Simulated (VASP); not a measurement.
VASP runs on Zr2Si (space group I4/mcm) share one base input (LDA (Ceperley-Alder, Perdew-Zunger), plane waves, VASP's LDA PAW potentials (set 64)) and change the settings named in each case.

INCAR:
```
SYSTEM = Zr2Si
PREC = Accurate; ENCUT = 300; LREAL = .FALSE.
LASPH = .TRUE.
EDIFF = 1E-6; NELM = 100; ALGO = Normal
LMAXMIX = 4
ISMEAR = 0; SIGMA = 0.136
ISIF = 2
LWAVE = .FALSE.; LCHARG = .FALSE.
```

File KPOINTS:
```
K-points
0
G
  6 6 6
```

**POSCAR**
```
Zr2Si
3.263710
 -1.0000000000   1.0000000000   0.8028908818
  1.0000000000  -1.0000000000   0.8028908818
  1.0000000000   1.0000000000  -0.8028908818
Zr Si
4 2
Cartesian
  1.3159800000   0.3159800000  -0.0000000000
 -0.3159800000   0.6840200000   0.8028908818
  0.6840200000   0.3159800000   0.8028908818
  0.3159800000   0.6840200000   0.0000000000
 -0.0000000000   0.0000000000   1.2043363228
  0.0000000000   0.0000000000   0.4014454409
```

POTCAR, in this order: Zr_sv Si (LDA.64 set). Program: vasp_std.

```json
[
 {"change": "base run", "E(σ→0) (eV/atom)": "-9.0182", "pressure (GPa)": "-1.47", "largest force (eV/Å)": "0.085", "−TS (eV)": "-0.0211"},
 {"change": "GGA = PS, POTCAR Zr_sv Si (PBE.64 set)", "E(σ→0) (eV/atom)": "-8.8088", "pressure (GPa)": "1.54", "largest force (eV/Å)": "0.088", "−TS (eV)": "-0.0201"},
 {"change": "GGA_COMPAT = .FALSE., LNONCOLLINEAR = .TRUE., LSORBIT = .TRUE., MAGMOM = 0.0 0.0 0.0 0.0 0.0 0.0 0.0 0.0 0.0 0.0 0.0 0.0 0.0 0.0 0.0 0.0 0.0 0.0, program vasp_ncl", "E(σ→0) (eV/atom)": "-9.0673", "pressure (GPa)": "___", "largest force (eV/Å)": "0.085", "−TS (eV)": "___"},
 {"change": "KPOINTS 5×5×5 Γ-centred mesh", "E(σ→0) (eV/atom)": "-9.0142", "pressure (GPa)": "-1.61", "largest force (eV/Å)": "0.008", "−TS (eV)": "-0.0389"}
]
```

Task: What belongs in the gaps?

Result: 
- GGA_COMPAT = .FALSE., LNONCOLLINEAR = .TRUE., LSORBIT = .TRUE., MAGMOM = 0.0 0.0 0.0 0.0 0.0 0.0 0.0 0.0 0.0 0.0 0.0 0.0 0.0 0.0 0.0 0.0 0.0 0.0, program vasp_ncl, pressure (GPa): -1.49
- GGA_COMPAT = .FALSE., LNONCOLLINEAR = .TRUE., LSORBIT = .TRUE., MAGMOM = 0.0 0.0 0.0 0.0 0.0 0.0 0.0 0.0 0.0 0.0 0.0 0.0 0.0 0.0 0.0 0.0 0.0 0.0, program vasp_ncl, −TS (eV): -0.0212

Energies of different potentials or functionals have different zeros.  At 300 eV the pressure can carry a Pulay error.

Left out are runs that ran out of time, are held back, or changed the cell or the kind of run, fixed moments of cells without a moment, rows past the twelfth, gaps on odd meshes, pressures of charged cells and columns that move by less than the noise.

The structure comes from a computed database's Zr2Si entry (I4/mcm); how it stands against other phases isn't given here. The cell was not relaxed at this level, forces remain on its atoms, its lattice was scaled by up to 2.5 %.
